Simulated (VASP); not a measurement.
# BaBr2 (R3m) in VASP: notebook

Aim: see how the results for BaBr2 move with the level of theory and the settings. Levels: PBE, HSE06. Tasks: single point.

Program: VASP 6.6.1. These are calculated values, not measurements. Logs are shortened: lines on timing, memory, paths and dates and some standing lists are left out, and cuts for length are marked.

**1. The cell of the first run**

Symmetry: R3m, No. 160, trigonal system. The conventional cell has a = 4.633 Å, b = 4.633 Å, c = 19.542 Å, α = 90.00°, β = 90.00°, γ = 120.00°. Within 4.3 Å of Ba (site symmetry 3m) lie 6 Br at 3.23 to 3.24 Å. Br (site symmetry 3m) has 3 Ba at 3.23 Å and 4 Br at 3.65 to 3.92 Å within 4.3 Å. Br (site symmetry 3m) has 3 Ba at 3.24 Å and 4 Br at 3.65 to 3.92 Å within 4.3 Å.

**2. Single point, PBE**

File INCAR:

```
PREC = Accurate
ENCUT = 520
EDIFF = 1E-6
ISMEAR = 0
SIGMA = 0.01
LREAL = F
LASPH = T
NELM = 100
ALGO = Normal
ISIF = 2
LWAVE = F
LCHARG = F
GGA = PE
NBANDS = 19
```

File KPOINTS:

```
Automatic mesh
0
Gamma
  4 4 4
```

File POSCAR:

```
BaBr2
1.0
    2.3164788329      1.3374196777      6.5140964441
   -2.3164788329      1.3374196777      6.5140964441
    0.0000000000     -2.6748393555      6.5140964441
Ba Br
1 2
Direct
    0.0003933183      0.0003933183      0.0003933183
    0.4264549893      0.4264549893      0.4264549893
    0.2398183591      0.2398183591      0.2398183591
```

Potentials or basis: VASP PAW PBE potentials, release 64 (Ba_sv, Br).

The run is started by

```bash
> cat potpaw_PBE.64/Ba_sv/POTCAR potpaw_PBE.64/Br/POTCAR > POTCAR
> mpirun -np 1 vasp_std > vasp.out
```

OUTCAR:

```text
PREC = Accurate
   ENCUT = 520
   EDIFF = 1E-6
   ISMEAR = 0
   LREAL = F
   LASPH = T
   NELM = 100
   ISIF = 2
   GGA = PE

 ion  position               nearest neighbor table
   1  0.000  0.000  0.000-   2 3.23   2 3.23   2 3.23   3 3.24   3 3.24   3 3.24
   2  0.426  0.426  0.426-   1 3.23   1 3.23   1 3.23
   3  0.240  0.240  0.240-   1 3.24   1 3.24   1 3.24

  LATTYP: Found a trigonal (rhomboedric) cell.
 ALAT       =     7.0418902335
 COS(alpha) =     0.7835746315

  Lattice vectors:

 A1 = (   2.3164788329,   1.3374196777,   6.5140964441)
 A2 = (  -2.3164788329,   1.3374196777,   6.5140964441)
 A3 = (   0.0000000000,  -2.6748393555,   6.5140964441)

Analysis of symmetry for initial positions (statically):
=====================================================================
 Subroutine PRICEL returns:
 Original cell was already a primitive cell.

 Routine SETGRP: Setting up the symmetry group for a
 trigonal (rhombohedral) supercell.

 Subroutine GETGRP returns: Found  6 space group operations
 (whereof  6 operations were pure point group operations)
 out of a pool of 12 trial point group operations.

The static configuration has the point symmetry C_3v.

Analysis of symmetry for dynamics (positions and initial velocities):
=====================================================================
 Subroutine PRICEL returns:
 Original cell was already a primitive cell.

 Routine SETGRP: Setting up the symmetry group for a
 trigonal (rhombohedral) supercell.

 Subroutine GETGRP returns: Found  6 space group operations
 (whereof  6 operations were pure point group operations)
 out of a pool of 12 trial point group operations.

The dynamic configuration has the point symmetry C_3v.

 Subroutine INISYM returns: Found  6 space group operations
 (whereof  6 operations are pure point group operations),
 and found     1 'primitive' translations

----------------------------------------------------------------------------------------

                                     Primitive cell

  volume of cell :     121.0881

  direct lattice vectors                    reciprocal lattice vectors
     2.316478833  1.337419678  6.514096444     0.215844839  0.124618076  0.051171077
    -2.316478833  1.337419678  6.514096444    -0.215844839  0.124618076  0.051171077
     0.000000000 -2.674839356  6.514096444     0.000000000 -0.249236151  0.051171077

  length of vectors
     7.041890233  7.041890233  7.041890234     0.254434939  0.254434939  0.254434939

  position of ions in fractional coordinates (direct lattice)
     0.000393318  0.000393318  0.000393318
     0.426454989  0.426454989  0.426454989
     0.239818359  0.239818359  0.239818359

  ion indices of the primitive-cell ions
   primitive index   ion index
                 1           1
                 2           2
                 3           3

----------------------------------------------------------------------------------------

 KPOINTS: Automatic mesh

Automatic generation of k-mesh.
 Grid dimensions read from file:
 generate k-points for:    4    4    4

 Generating k-lattice:

  Cartesian coordinates                     Fractional coordinates (reciprocal lattice)
     0.053961210  0.031154519  0.012792769     0.250000000  0.000000000 -0.000000000
    -0.053961210  0.031154519  0.012792769     0.000000000  0.250000000 -0.000000000
     0.000000000 -0.062309038  0.012792769     0.000000000  0.000000000  0.250000000

  Length of vectors
     0.063608735  0.063608735  0.063608735

  Shift w.r.t. Gamma in fractional coordinates (k-lattice)
     0.000000000  0.000000000  0.000000000

 Subroutine IBZKPT returns following result:
 ===========================================

 Found     13 irreducible k-points:

 Following reciprocal coordinates:
            Coordinates               Weight
  0.000000  0.000000  0.000000      1.000000
  0.250000  0.000000  0.000000      6.000000
  0.500000  0.000000  0.000000      3.000000
  0.250000  0.250000  0.000000      6.000000
  0.500000  0.250000  0.000000     12.000000
 -0.250000  0.250000  0.000000      6.000000
  0.500000  0.500000  0.000000      3.000000
  0.250000  0.250000  0.250000      2.000000
  0.500000  0.250000  0.250000      6.000000
 -0.250000  0.250000  0.250000      6.000000
  0.500000  0.500000  0.250000      6.000000
 -0.250000  0.500000  0.250000      6.000000
  0.500000  0.500000  0.500000      1.000000
   k-points           NKPTS =     13   k-points in BZ     NKDIM =     13   number of bands    NBANDS=     19
   number of dos      NEDOS =    301   number of ions     NIONS =      3
   total plane-waves  NPLWV = 157464
   dimension x,y,z NGX =    54 NGY =   54 NGZ =   54
   dimension x,y,z NGXF=   108 NGYF=  108 NGZF=  108
   ions per type =               1   2
   NGX,Y,Z   is equivalent  to a cutoff of  12.75, 12.75, 12.75 a.u.
   NGXF,Y,Z  is equivalent  to a cutoff of  25.50, 25.50, 25.50 a.u.
 SYSTEM =  unknown system
   PREC   = accura    normal or accurate (medium, high low for compatibility)
   ISTART =      0    job   : 0-new  1-cont  2-samecut
   ICHARG =      2    charge: 1-file 2-atom 10-const
   ISPIN  =      1    spin polarized calculation?
   LNONCOLLINEAR =      F non collinear calculations
   LSORBIT =      F    spin-orbit coupling
   LASPH  =      T    aspherical Exc in radial PAW
   ENCUT  =  520.0 eV  38.22 Ry    6.18 a.u.  13.09 13.09 13.09*2*pi/ulx,y,z
   NELM   =    100;   NELMIN=  2; NELMDL= -5     # of ELM steps
   EDIFF  = 0.1E-05   stopping-criterion for ELM
   LREAL  =      F    real-space projection
   EDIFFG = 0.1E-04   stopping-criterion for IOM
   NSW    =      0    number of steps for IOM
   IBRION =     -1    ionic relax: 0-MD 1-quasi-New 2-CG
   NFREE  =      0    steps in history (QN), initial steepest desc. (CG)
   ISIF   =      2    stress and relaxation
   ISYM   =      2    0-nonsym 1-usesym 2-fastsym
   POTIM  = 0.5000    time-step for ionic-motion
   TEBEG  =    0.0;   TEEND  =   0.0 temperature during run
   PSTRESS=    0.0 pullay stress
   NELECT =      24.0000    total number of electrons
   NUPDOWN=      -1.0000    fix difference up-down
   EMIN   =  10.00;   EMAX   =-10.00  energy-range for DOS
   EFERMI =   0.00;   METHOD = LEGACY
   ISMEAR =     0;   SIGMA  =   0.01  broadening in eV -4-tet -1-fermi 0-gaus
   EFERMI_NEDOS =   21; number of points for ismear=-14 and -15
   IALGO  =     38    algorithm
   IMIX   =      4    mixing-type and parameters
     AMIX     =   0.40;   BMIX     =  1.00
     AMIX_MAG =   1.60;   BMIX_MAG =  1.00
  volume/ion in A,a.u.               =      40.36       272.38
  Fermi-wavevector in a.u.,A,eV,Ry     =   0.954505  1.803752 12.395986  0.911079
  Thomas-Fermi vector in A             =   2.083257
   LORBIT       =      0    0 simple, 1 ext, 2 COOP (PROOUT), +10 PAW based schemes
   GGA     = PE    functional components
   LHFCALC =     F    Hartree Fock is set to
   AEXX    =    0.0000 exact exchange contribution
   IVDW    =     0    specifies the selected vdW correction
   LEPSILON=     F    determine dielectric tensor
   LRPA    =     F    only Hartree local field effects (RPA)
 non-spin polarized calculation
 Gauss-broadening in eV      SIGMA  =   0.01
  energy-cutoff  :      520.00
  volume of cell :      121.09
 maximum number of plane-waves:      3282
 NGX is ok and might be reduce to    54
   NGX = 27   NGY = 27   NGZ = 27

 number of electron      24.0000000 magnetization

 Free energy of the ion-electron system (eV)
  ---------------------------------------------------
  ext. energy  EPLUGINS =         0.00000000
  ---------------------------------------------------
  free energy    TOTEN  =       -11.30564584 eV

  energy without entropy =      -11.30564584  energy(sigma->0) =      -11.30564584

 E-fermi :  -0.2724     XC(G=0):  -7.5485

 val. band max:       -0.3434273900   @ k =   0.0000   0.0000   0.0000
 cond. band min:       3.2785022776   @ k =   0.0000   0.0000   0.0000
 fundamental gap:      3.6219296676
 Fermi energy:        -0.2724013628

 k-point     1 :       0.0000    0.0000    0.0000
  band No.  band energies     occupation
      1     -26.7882      2.00000
      2     -13.6469      2.00000
      3     -13.6073      2.00000
      4     -11.9214      2.00000
      5     -11.9214      2.00000
      6     -11.4665      2.00000
[... 11 lines left out ...]
     18       5.2715      0.00000
     19       6.6788      0.00000

 k-point     2 :       0.2500    0.0000    0.0000
  band No.  band energies     occupation
      1     -26.7769      2.00000
      2     -13.7562      2.00000
      3     -13.5132      2.00000
      4     -11.9616      2.00000
      5     -11.8135      2.00000
      6     -11.6668      2.00000
[... 11 lines left out ...]
     18       5.8421      0.00000
     19       7.9824      0.00000

 k-point     3 :       0.5000    0.0000    0.0000
  band No.  band energies     occupation
      1     -26.7655      2.00000
      2     -13.8839      2.00000
      3     -13.3590      2.00000
      4     -12.0010      2.00000
      5     -11.8967      2.00000
      6     -11.7111      2.00000
[... 11 lines left out ...]
     18       6.7096      0.00000
     19       7.8902      0.00000

 k-point     4 :       0.2500    0.2500    0.0000
  band No.  band energies     occupation
      1     -26.7769      2.00000
      2     -13.7428      2.00000
      3     -13.5303      2.00000
      4     -11.9620      2.00000
      5     -11.8081      2.00000
      6     -11.6692      2.00000
[... 11 lines left out ...]
     18       5.8061      0.00000
     19       7.9445      0.00000

 k-point     5 :       0.5000    0.2500    0.0000
  band No.  band energies     occupation
      1     -26.7655      2.00000
      2     -13.8531      2.00000
      3     -13.3909      2.00000
      4     -12.0819      2.00000
      5     -11.8923      2.00000
      6     -11.6343      2.00000
[... 11 lines left out ...]
     18       7.3009      0.00000
     19       7.9647      0.00000

 k-point     6 :      -0.2500    0.2500    0.0000
  band No.  band energies     occupation
      1     -26.7655      2.00000
      2     -13.8735      2.00000
      3     -13.3577      2.00000
      4     -12.0814      2.00000
      5     -11.8972      2.00000
      6     -11.6443      2.00000
[... 11 lines left out ...]
     18       7.2684      0.00000
     19       7.8602      0.00000

 k-point     7 :       0.5000    0.5000    0.0000
  band No.  band energies     occupation
      1     -26.7655      2.00000
      2     -13.8400      2.00000
      3     -13.4239      2.00000
      4     -12.0017      2.00000
      5     -11.8927      2.00000
      6     -11.6952      2.00000
[... 11 lines left out ...]
     18       7.0179      0.00000
     19       7.7501      0.00000

 k-point     8 :       0.2500    0.2500    0.2500
  band No.  band energies     occupation
      1     -26.7881      2.00000
      2     -13.7555      2.00000
      3     -13.4898      2.00000
      4     -11.9215      2.00000
      5     -11.9215      2.00000
      6     -11.4802      2.00000
[... 11 lines left out ...]
     18       5.2916      0.00000
     19       6.1436      0.00000

 k-point     9 :       0.5000    0.2500    0.2500
  band No.  band energies     occupation
      1     -26.7768      2.00000
      2     -13.7078      2.00000
      3     -13.5770      2.00000
      4     -11.9617      2.00000
      5     -11.7946      2.00000
      6     -11.6687      2.00000
[... 11 lines left out ...]
     18       5.9585      0.00000
     19       7.6671      0.00000

 k-point    10 :      -0.2500    0.2500    0.2500
  band No.  band energies     occupation
      1     -26.7655      2.00000
      2     -13.8633      2.00000
      3     -13.3902      2.00000
      4     -12.0014      2.00000
      5     -11.8941      2.00000
      6     -11.7035      2.00000
[... 11 lines left out ...]
     18       6.8750      0.00000
     19       7.9363      0.00000

 k-point    11 :       0.5000    0.5000    0.2500
  band No.  band energies     occupation
      1     -26.7768      2.00000
      2     -13.6739      2.00000
      3     -13.6146      2.00000
      4     -11.9621      2.00000
      5     -11.7890      2.00000
      6     -11.6714      2.00000
[... 11 lines left out ...]
     18       6.0893      0.00000
     19       7.5209      0.00000

 k-point    12 :      -0.2500    0.5000    0.2500
  band No.  band energies     occupation
      1     -26.7655      2.00000
      2     -13.8296      2.00000
      3     -13.4270      2.00000
      4     -12.0823      2.00000
      5     -11.8876      2.00000
      6     -11.6243      2.00000
[... 11 lines left out ...]
     18       7.1744      0.00000
     19       8.2123      0.00000

 k-point    13 :       0.5000    0.5000    0.5000
  band No.  band energies     occupation
      1     -26.7881      2.00000
      2     -13.8055      2.00000
      3     -13.4307      2.00000
      4     -11.9217      2.00000
      5     -11.9217      2.00000
      6     -11.4940      2.00000
[... 11 lines left out ...]
     18       5.3737      0.00000
     19       5.7607      0.00000

------------------------ aborting loop because EDIFF is reached ----------------------------------------

  FORCE on cell =-STRESS in cart. coord.  units (eV):
  Direction    XX          YY          ZZ          XY          YZ          ZX
  --------------------------------------------------------------------------------------
  -------------------------------------------------------------------------------------
  Total        0.9651552      0.9651552      0.9139600      0.0000000     -0.0000000      0.0000000
  in kB       12.7704521     12.7704521     12.0930618      0.0000000     -0.0000000      0.0000000
  external PRESSURE =      12.5446553 kB  Pullay stress =       0.0000000 kB

 VOLUME and BASIS-vectors are now :
 -----------------------------------------------------------------------------
  energy-cutoff  :      520.00
  volume of cell :      121.09
      direct lattice vectors                 reciprocal lattice vectors
     2.316478833  1.337419678  6.514096444     0.215844839  0.124618076  0.051171077
    -2.316478833  1.337419678  6.514096444    -0.215844839  0.124618076  0.051171077
     0.000000000 -2.674839356  6.514096444     0.000000000 -0.249236151  0.051171077

 POSITION                                       TOTAL-FORCE (eV/Angst)
 -----------------------------------------------------------------------------------
      0.00000     -0.00000      0.00769         0.000000      0.000000     -0.008812
      0.00000     -0.00000      8.33391         0.000000     -0.000000      0.030495
      0.00000     -0.00000      4.68660         0.000000      0.000000     -0.021683
 -----------------------------------------------------------------------------------
    total drift:                               -0.000000      0.000000      0.000157

  FREE ENERGIE OF THE ION-ELECTRON SYSTEM (eV)
  ---------------------------------------------------
  free  energy   TOTEN  =       -11.3056458365 eV

  energy  without entropy=      -11.3056458365  energy(sigma->0) =      -11.30564584
```

Wall time 64 s (1 thread of Intel Xeon Platinum 8488C (Sapphire Rapids), shared host); peak memory 0.38 GiB.

What came out:

```yaml
Free_energy: -11.3056 eV
Pressure: 1.3 GPa
Largest_force: 0.030 eV/Å
Band_gap_on_the_k_mesh: 3.62 eV, direct
```

Forces in eV/Å, atoms in the order of the input:
```
Ba   0.000  0.000 -0.009
Br   0.000  0.000  0.030
Br   0.000  0.000 -0.022
```

Caveat: spin-orbit coupling is left out, which moves the levels of the heavy elements. A k mesh can miss the band edges.

(Continued in part 2 of 2.)
